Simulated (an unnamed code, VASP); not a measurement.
# IrC: VASP beside the unnamed code

INCAR

```
ALGO     = Normal         # electronic algorithm
EDIFF    = 1E-7           # SCF threshold, eV
EDIFFG   = -0.005         # ionic threshold
ENCUT    = 600            # plane-wave cutoff, eV
GGA      = PE             # functional
IBRION   = 2              # ionic algorithm
ISIF     = 3              # what is computed and relaxed
ISMEAR   = -1             # smearing method
LASPH    = T              # aspherical terms in the spheres
LCHARG   = F              # write CHGCAR
LREAL    = F              # projectors in reciprocal space
LWAVE    = F              # write WAVECAR
NELM     = 100            # most SCF steps
NSW      = 100            # ionic steps
PREC     = Accurate       # precision mode
SIGMA    = 0.05           # smearing width, eV
```

Contents of KPOINTS:

```
k-points
0
Gamma
  12 12 6
```

The input POSCAR:

```
IrC
1.0
    3.2871621272      0.0000000000      0.0000000000
   -1.6435810636      2.8467659085      0.0000000000
    0.0000000000      0.0000000000      5.3580742673
Ir C
2 2
Direct
    0.3333333333      0.6666666667      0.0000000000
    0.6666666667      0.3333333333      0.5000000000
    0.3333333333      0.6666666667      0.3760000000
    0.6666666667      0.3333333333      0.8760000000
```

Input for the unnamed code:

```yaml
crystal:
  lattice:
    - [3.2871621272, 0.0, 0.0]
    - [-1.6435810636, 2.8467659085, 0.0]
    - [0.0, 0.0, 5.3580742673]
  atoms:
    - { symbol: Ir, position: [0.3333333333, 0.6666666667, 0.0] }
    - { symbol: Ir, position: [0.6666666667, 0.3333333333, 0.5] }
    - { symbol: C, position: [0.3333333333, 0.6666666667, 0.376] }
    - { symbol: C, position: [0.6666666667, 0.3333333333, 0.876] }
kpoints:
  mp_grid: { grid: [12, 12, 6] }
scf:
  occupations: { method: fermi_dirac, width: 0.05 }
hamiltonian:
  xc: pbe
  pseudopotentials: { kind: paw }
output:
  forces: true
  stress: true
relax:
  f_tol: 0.005
  max_steps: 80
  cell: {}
```

Alike in both runs: task relaxation of cell and atoms; functional PBE; k mesh 12 × 12 × 6; occupations fermi-dirac, width 0.05 eV; no spin polarisation.

|  | VASP | unnamed code |
| --- | --- | --- |
| version | VASP 6.6.1 | unnamed code |
| potentials or method | VASP PAW PBE potentials, release 64 (Ir, C) | PAW with the unnamed code's default frozen-core files, scalar-relativistic |
| plane-wave cutoff (eV) | 600 | 420 |
| valence electrons in the cell | 26 | 42 |

```tsv
	VASP	unnamed code	unnamed code less VASP
relaxed volume (Å³/atom)	12.50	12.42	-0.085
relaxed cell length with the largest relative difference (Å)	3.242	3.234	-0.0079
energy change over the relaxation (meV/atom)	-6	-7	-0.7
```

The two sets of potentials don't hold the same shells in valence.

The runs have no spin-orbit coupling, so splittings on Ir are missing.
